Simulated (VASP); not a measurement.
```
Ni
1.0
    0.00000     1.72881     1.72881
    1.72881     0.00000     1.72881
    1.72881     1.72881     0.00000
Ni
1
Cartesian
  0.00000   0.00000   0.00000
```
Starting moments (μB, in the order of the record's atoms Ni): 0.6.

Level of theory: PBEsol GGA, VASP's PBE PAW potentials (set 64) (plane waves; VASP 6.6.1). Settings: 480 eV cut-off, 16×16×16 Γ-centred mesh, first-order Methfessel-Paxton smearing of 0.10 eV, potentials Ni.

Stress in GPa, positive for a compressed cell; the cube axes lie along x, y and z, and the ions stay on their sites.

```tsv
strain	σxx	σyy	σzz
none	0.62	0.62	0.62
εyy = -0.5 %, εzz = -0.5 %	2.52	3.25	3.25
εxx = +2.0 %, εyy = +2.0 %, εzz = +2.0 %	-11.30	-11.30	-11.30
εxx = -1.5 %, εyy = -1.5 %, εzz = -1.5 %	12.36	12.36	12.36
```

Problem. Fit C11 and C12 to these rows, and predict the stress for εxx = +4.0 %, εyy = +4.0 %, εzz = +4.0 %.

Solution. Least squares on Δσ_i = −C11 ε_i − C12 (ε_j + ε_k) over all components shown gives C11 = 319 GPa and C12 = 173 GPa, and so σxx, σyy, σzz = -25.94, -25.94, -25.94 GPa. The run gave -19.83, -19.83, -19.83 GPa; the difference holds the non-linear terms and numerical noise.

Left out are shears, moved atoms, failed runs and, from the fit, strains over 2.5 %.

The compound is Ni in the fcc structure. The spin order is the one that the start imposed; others were not tried in this run.
